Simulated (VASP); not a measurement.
Computed with r2SCAN meta-GGA, VASP's PBE PAW potentials (set 64) (plane waves; VASP).

The input files of a VASP run:

POSCAR:
```
Te
1
    2.1870707282    -3.7881173374    -0.0000000000
    2.1870707282     3.7881173374     0.0000000000
   -0.0000000000    -0.0000000000     5.8827203802
Te
3
Direct
  1.0000000000   0.2816655896   0.6666670000
  0.7183344104   0.7183344104   0.0000000000
  0.2816655896   1.0000000000   0.3333330000
```

**INCAR**
```
SYSTEM=Te
PREC=Accurate; ENCUT=400; LREAL=F
LASPH=T
EDIFF=1E-6; NELM=100; ALGO=Normal
LMAXMIX=4; LMIXTAU=T
ISMEAR=0; SIGMA=0.05
METAGGA=R2SCAN
IBRION=2; NSW=60; ISIF=3
EDIFFG=-0.02
LWAVE=F; LCHARG=F
```

File KPOINTS:
```
K-points
0
gamma
 5 5 4
```

POTCAR, in this order: Te (PBE.64 set). Program: vasp_std.

The resulting files:

File OUTCAR:
```
 ion  position               nearest neighbor table
   1  0.000  0.282  0.667-   2 2.90   3 2.90   2 3.37   2 3.37   3 3.37   3 3.37
   2  0.718  0.718  0.000-   3 2.90   1 2.90   1 3.37   3 3.37   3 3.37   1 3.37
   3  0.282  0.000  0.333-   2 2.90   1 2.90   2 3.37   2 3.37   1 3.37   1 3.37
  LATTYP: Found a hexagonal cell.
 ALAT       =     4.3741412108
 C/A-ratio  =     1.3448857951
 Subroutine PRICEL returns:
 Original cell was already a primitive cell.
 Subroutine GETGRP returns: Found  6 space group operations
The static configuration has the point symmetry C_2 .
 The point group associated with its full space group is D_3 .
The dynamic configuration has the point symmetry C_2 .
 Subroutine INISYM returns: Found  6 space group operations
 Subroutine IBZKPT returns following result:
 Found     17 irreducible k-points:

 Following reciprocal coordinates:
            Coordinates               Weight
  0.000000  0.000000  0.000000      1.000000
  0.200000  0.000000  0.000000      6.000000
  0.400000  0.000000  0.000000      6.000000
  0.200000  0.200000  0.000000      6.000000
  0.400000  0.200000  0.000000      6.000000
  0.000000  0.000000  0.250000      2.000000
...
```

OSZICAR:
```
...
   5 F= -.76227993E+02 E0= -.76227993E+02  d E =-.456322E-01
       N       E                     dE             d eps       ncg     rms          rms(c)
DAV:   1    -0.760842401687E+02    0.14375E+00   -0.18470E+01   442   0.248E+01    0.392E+00
DAV:   2    -0.762053441331E+02   -0.12110E+00   -0.80770E-01   492   0.617E+00    0.834E-01
DAV:   3    -0.761908881557E+02    0.14456E-01   -0.22264E-02   512   0.110E+00    0.522E-01
DAV:   4    -0.761845622746E+02    0.63259E-02   -0.16918E-02   450   0.806E-01    0.340E-01
DAV:   5    -0.761851276468E+02   -0.56537E-03   -0.12613E-03   612   0.324E-01    0.255E-01
DAV:   6    -0.761821699040E+02    0.29577E-02   -0.19464E-03   442   0.444E-01    0.915E-02
DAV:   7    -0.761852190080E+02   -0.30491E-02   -0.14724E-03   442   0.396E-01    0.129E-02
DAV:   8    -0.761852552745E+02   -0.36266E-04   -0.52301E-05   462   0.724E-02    0.635E-03
DAV:   9    -0.761852613229E+02   -0.60485E-05   -0.38975E-06   477   0.178E-02    0.923E-03
DAV:  10    -0.761852606168E+02    0.70618E-06   -0.42030E-07   236   0.620E-03
   6 F= -.76185261E+02 E0= -.76185261E+02  d E =-.290030E-02
       N       E                     dE             d eps       ncg     rms          rms(c)
DAV:   1    -0.761918598667E+02   -0.65985E-02   -0.12451E+01   442   0.207E+01    0.219E+00
DAV:   2    -0.762431096967E+02   -0.51250E-01   -0.46253E-01   487   0.480E+00    0.520E-01
DAV:   3    -0.762341199243E+02    0.89898E-02   -0.16763E-02   502   0.902E-01    0.322E-01
DAV:   4    -0.762317773880E+02    0.23425E-02   -0.90916E-03   468   0.622E-01    0.297E-01
DAV:   5    -0.762312764688E+02    0.50092E-03   -0.16606E-03   462   0.377E-01    0.152E-01
DAV:   6    -0.762306098943E+02    0.66657E-03   -0.28582E-03   442   0.518E-01    0.766E-02
DAV:   7    -0.762320727508E+02   -0.14629E-02   -0.97856E-04   442   0.300E-01    0.107E-02
DAV:   8    -0.762320896458E+02   -0.16895E-04   -0.22153E-05   472   0.451E-02    0.625E-03
DAV:   9    -0.762320923895E+02   -0.27438E-05   -0.62861E-06   447   0.255E-02    0.378E-03
DAV:  10    -0.762320929428E+02   -0.55329E-06   -0.38162E-07   236   0.579E-03
   7 F= -.76232093E+02 E0= -.76232093E+02  d E =-.497326E-01
       N       E                     dE             d eps       ncg     rms          rms(c)
DAV:   1    -0.762636520891E+02   -0.31560E-01   -0.19412E+00   442   0.727E+00    0.997E-01
DAV:   2    -0.762484295751E+02    0.15223E-01   -0.76579E-02   452   0.186E+00    0.637E-01
DAV:   3    -0.762348491204E+02    0.13580E-01   -0.24909E-02   452   0.854E-01    0.415E-01
DAV:   4    -0.762346775807E+02    0.17154E-03   -0.17975E-03   477   0.295E-01    0.366E-01
DAV:   5    -0.762337346457E+02    0.94293E-03   -0.69327E-04   452   0.245E-01    0.102E-01
DAV:   6    -0.762342756786E+02   -0.54103E-03   -0.10094E-03   442   0.328E-01    0.578E-02
DAV:   7    -0.762345741283E+02   -0.29845E-03   -0.14329E-04   442   0.118E-01    0.132E-02
DAV:   8    -0.762345736199E+02    0.50839E-06   -0.44011E-06   467   0.200E-02
   8 F= -.76234574E+02 E0= -.76234574E+02  d E =-.248068E-02
       N       E                     dE             d eps       ncg     rms          rms(c)
DAV:   1    -0.762406994538E+02   -0.61253E-02   -0.29800E-01   442   0.288E+00    0.408E-01
DAV:   2    -0.762381421723E+02    0.25573E-02   -0.11184E-02   442   0.719E-01    0.252E-01
DAV:   3    -0.762360612830E+02    0.20809E-02   -0.40927E-03   457   0.342E-01    0.139E-01
DAV:   4    -0.762360641022E+02   -0.28192E-05   -0.26611E-04   472   0.121E-01    0.116E-01
DAV:   5    -0.762359454699E+02    0.11863E-03   -0.12950E-04   452   0.109E-01    0.359E-02
DAV:   6    -0.762360341229E+02   -0.88653E-04   -0.17970E-04   442   0.140E-01    0.170E-02
DAV:   7    -0.762360801809E+02   -0.46058E-04   -0.27171E-05   442   0.513E-02    0.490E-03
DAV:   8    -0.762360798197E+02    0.36122E-06   -0.78916E-07   261   0.895E-03
   9 F= -.76236080E+02 E0= -.76236080E+02  d E =-.398688E-02
       N       E                     dE             d eps       ncg     rms          rms(c)
DAV:   1    -0.762406588433E+02   -0.45787E-02   -0.57669E-01   442   0.414E+00    0.785E-01
DAV:   2    -0.762395768373E+02    0.10820E-02   -0.22428E-02   452   0.999E-01    0.221E-01
DAV:   3    -0.762390863008E+02    0.49054E-03   -0.16027E-03   522   0.270E-01    0.173E-01
DAV:   4    -0.762387438779E+02    0.34242E-03   -0.11103E-03   452   0.205E-01    0.783E-02
DAV:   5    -0.762387163901E+02    0.27488E-04   -0.30391E-04   447   0.156E-01    0.382E-02
DAV:   6    -0.762387953552E+02   -0.78965E-04   -0.13463E-04   452   0.116E-01    0.196E-02
DAV:   7    -0.762388343312E+02   -0.38976E-04   -0.28908E-05   447   0.517E-02    0.811E-03
DAV:   8    -0.762388385176E+02   -0.41864E-05   -0.55201E-06   462   0.223E-02    0.478E-03
DAV:   9    -0.762388403208E+02   -0.18032E-05   -0.78045E-07   241   0.823E-03    0.463E-04
DAV:  10    -0.762388404577E+02   -0.13681E-06   -0.60084E-08   221   0.215E-03
  10 F= -.76238840E+02 E0= -.76238840E+02  d E =-.276064E-02
       N       E                     dE             d eps       ncg     rms          rms(c)
DAV:   1    -0.762406799575E+02   -0.18396E-02   -0.36060E-01   442   0.327E+00    0.624E-01
DAV:   2    -0.762399876256E+02    0.69233E-03   -0.14011E-02   452   0.789E-01    0.174E-01
DAV:   3    -0.762396814247E+02    0.30620E-03   -0.10065E-03   517   0.214E-01    0.137E-01
DAV:   4    -0.762394761296E+02    0.20530E-03   -0.70682E-04   452   0.164E-01    0.596E-02
DAV:   5    -0.762394584771E+02    0.17652E-04   -0.18502E-04   442   0.122E-01    0.310E-02
DAV:   6    -0.762395024995E+02   -0.44022E-04   -0.91044E-05   452   0.951E-02    0.176E-02
DAV:   7    -0.762395306460E+02   -0.28147E-04   -0.21844E-05   447   0.444E-02    0.685E-03
DAV:   8    -0.762395335609E+02   -0.29149E-05   -0.37406E-06   452   0.180E-02    0.378E-03
DAV:   9    -0.762395347220E+02   -0.11610E-05   -0.47047E-07   221   0.629E-03    0.332E-04
DAV:  10    -0.762395348603E+02   -0.13838E-06   -0.40918E-08   221   0.177E-03
  11 F= -.76239535E+02 E0= -.76239535E+02  d E =-.345504E-02
       N       E                     dE             d eps       ncg     rms          rms(c)
DAV:   1    -0.762399037106E+02   -0.36899E-03   -0.18669E-02   442   0.740E-01    0.106E-01
DAV:   2    -0.762397207872E+02    0.18292E-03   -0.58239E-04   472   0.163E-01    0.629E-02
DAV:   3    -0.762396473227E+02    0.73465E-04   -0.31645E-04   462   0.113E-01    0.312E-02
DAV:   4    -0.762396511873E+02   -0.38647E-05   -0.20273E-05   492   0.342E-02    0.258E-02
DAV:   5    -0.762396447149E+02    0.64724E-05   -0.44199E-06   462   0.191E-02    0.129E-02
DAV:   6    -0.762396456914E+02   -0.97655E-06   -0.58342E-06   442   0.241E-02
  12 F= -.76239646E+02 E0= -.76239646E+02  d E =-.110831E-03
       N       E                     dE             d eps       ncg     rms          rms(c)
DAV:   1    -0.762396687893E+02   -0.24074E-04   -0.95874E-04   442   0.168E-01    0.235E-02
DAV:   2    -0.762396593564E+02    0.94330E-05   -0.30682E-05   467   0.381E-02    0.138E-02
DAV:   3    -0.762396557978E+02    0.35586E-05   -0.15185E-05   462   0.261E-02    0.678E-03
DAV:   4    -0.762396567626E+02   -0.96481E-06   -0.11238E-06   271   0.906E-03
  13 F= -.76239657E+02 E0= -.76239657E+02  d E =-.121902E-03
       N       E                     dE             d eps       ncg     rms          rms(c)
DAV:   1    -0.762397744922E+02   -0.11869E-03   -0.91111E-03   447   0.536E-01    0.876E-02
DAV:   2    -0.762397441182E+02    0.30374E-04   -0.22230E-04   487   0.104E-01    0.296E-02
DAV:   3    -0.762397538496E+02   -0.97314E-05   -0.38227E-05   472   0.472E-02    0.146E-02
DAV:   4    -0.762397559283E+02   -0.20787E-05   -0.14017E-05   497   0.249E-02    0.638E-03
DAV:   5    -0.762397557945E+02    0.13389E-06   -0.38582E-06   442   0.171E-02
  14 F= -.76239756E+02 E0= -.76239756E+02  d E =-.990319E-04
```

### OUTCAR
```
------------------------ aborting loop because EDIFF is reached ----------------------------------------
  FORCE on cell =-STRESS in cart. coord.  units (eV):
  Direction    XX          YY          ZZ          XY          YZ          ZX
  --------------------------------------------------------------------------------------
  Total       -0.0131274     -0.0131274     -0.0100983      0.0000000      0.0000000     -0.0000000
  in kB       -0.1931427     -0.1931427     -0.1485764      0.0000000      0.0000000     -0.0000000
  external PRESSURE =      -0.1782873 kB  Pullay stress =       0.0000000 kB
  volume of cell :      108.90
      direct lattice vectors                 reciprocal lattice vectors
     2.305447450 -3.993151787  0.000000000     0.216877639 -0.125214374 -0.000000000
     2.305447450  3.993151787 -0.000000000     0.216877639  0.125214374  0.000000000
     0.000000000 -0.000000000  5.914378892    -0.000000000  0.000000000  0.169079462
 POSITION                                       TOTAL-FORCE (eV/Angst)
 -----------------------------------------------------------------------------------
      2.89206     -2.97711      3.94292         0.002172      0.003761     -0.000000
      3.43767     -0.00000      0.00000        -0.004343      0.000000     -0.000000
      2.89206      2.97711      1.97146         0.002172     -0.003761      0.000000
 -----------------------------------------------------------------------------------
    total drift:                               -0.000166     -0.000395      0.000012
  FREE ENERGIE OF THE ION-ELECTRON SYSTEM (eV)
  ---------------------------------------------------
  free  energy   TOTEN  =       -76.2397557945 eV

  energy  without entropy=      -76.2397557945  energy(sigma->0) =      -76.23975579

 reached required accuracy - stopping structural energy minimisation
```
(Selected blocks of OUTCAR.)

CONTCAR:
```
Te
   1.00000000000000
     2.3054474500375783   -3.9931517867575219    0.0000000000000000
     2.3054474500375783    3.9931517867575219   -0.0000000000000000
     0.0000000000000000   -0.0000000000000000    5.9143788923620351
  Te
     3
Direct
     0.9999999999946166    0.2544466470796851    0.6666669999999968
     0.7455533529256982    0.7455533529256982    0.0000000000000000
     0.2544466470796850    0.9999999999946166    0.3333330000000032
```

OUTCAR:
```
 val. band max:        4.9372444538   @ k =   0.4000   0.2000   0.5000

 cond. band min:       5.7255263239   @ k =   0.0000   0.0000   0.5000


 Fermi energy:         5.2176069706

 k-point     1 :       0.0000    0.0000    0.0000
  band No.  band energies     occupation
      1      -8.9117      2.00000
      2      -5.5024      2.00000
      3      -5.5024      2.00000
      4       1.7624      2.00000
      5       1.9852      2.00000
      6       1.9852      2.00000
      7       3.2896      2.00000
      8       3.2897      2.00000
      9       4.2996      2.00000
     10       6.1853      0.00000
     11       6.1853      0.00000
     12       6.7273      0.00000
     13      10.3912      0.00000

 k-point     2 :       0.2000    0.0000    0.0000
  band No.  band energies     occupation
      1      -8.6906      2.00000
      2      -5.6253      2.00000
      3      -5.4516      2.00000
      4       0.6981      2.00000
      5       1.2939      2.00000
      6       1.7325      2.00000
      7       3.5673      2.00000
      8       3.8778      2.00000
      9       4.1215      2.00000
     10       6.1476      0.00000
     11       6.2561      0.00000
     12       6.8335      0.00000
     13       9.7614      0.00000

 k-point     3 :       0.4000    0.0000    0.0000
  band No.  band energies     occupation
      1      -8.2111      2.00000
      2      -6.0249      2.00000
      3      -5.3595      2.00000
      4       0.1875      2.00000
      5       0.6918      2.00000
      6       1.4420      2.00000
      7       2.2512      2.00000
      8       3.7493      2.00000
      9       4.0588      2.00000
     10       6.2267      0.00000
     11       6.3898      0.00000
     12       8.4370      0.00000
     13       8.8215      0.00000

 k-point     4 :       0.2000    0.2000    0.0000
  band No.  band energies     occupation
      1      -8.3268      2.00000
      2      -5.8126      2.00000
      3      -5.4935      2.00000
...
```

Energy and stress use the plane-wave basis of the starting cell. Unless said otherwise, spin-orbit coupling is left out, though it shifts the bands of the heavy elements here.

The compound is Te in the trig structure. This run relaxes it. The band edges printed are only those on the 5×5×4 mesh, which misses the H point, near which trigonal tellurium has its band edges, so they don't give the true gap or its place. Symmetry was kept, so distortions that lower it aren't found. The start is the result of an earlier pass.
